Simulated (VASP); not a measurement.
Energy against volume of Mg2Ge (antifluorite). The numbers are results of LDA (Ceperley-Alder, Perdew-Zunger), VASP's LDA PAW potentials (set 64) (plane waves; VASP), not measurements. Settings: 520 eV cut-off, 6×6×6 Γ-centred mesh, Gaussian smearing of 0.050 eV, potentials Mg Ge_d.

```csv
V (Å³/atom),E (eV/atom)
19.941,-3.28614
20.557,-3.28955
21.174,-3.28630
21.791,-3.27731
```

Q: Fit these four points and predict the energy of the run at 19.324 Å³/atom.

A: A cubic in V^(−2/3), the third-order Birch-Murnaghan form, passes through the four points with V0 = 20.55 Å³/atom and B0 = 58 GPa, and gives -3.2750 eV/atom there. The run gave -3.2749 eV/atom, +0.0 meV/atom from the fit; all five points give B0 = 58 GPa.

The compound is Mg2Ge in the antifluorite structure. It was relaxed first, which changed the volume by -5 %.
